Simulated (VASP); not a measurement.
Energy against volume of Be₂C (antifluorite). These are vdW-DF2, VASP's PBE PAW potentials (set 64) (plane waves; VASP) values and carry that method's errors. Run with 520 eV cut-off, 9×9×9 Γ-centred mesh, Gaussian smearing of 0.050 eV, potentials Be C.

```
V (Å³/atom)  E (eV/atom)
-----------  -----------
6.460           -4.71560
6.666           -4.72815
6.872           -4.73214
7.079           -4.72865
```

Question: Fit these four points and predict the energy of the run at 7.285 Å³/atom.

Answer: A cubic in V^(−2/3), the third-order Birch-Murnaghan form, passes through the four points with V0 = 6.87 Å³/atom and B0 = 193 GPa, and gives -4.7187 eV/atom there. The run gave -4.7186 eV/atom, +0.1 meV/atom from the fit; all five points give B0 = 193 GPa.

The compound is Be2C in the antifluorite structure. It was relaxed first.
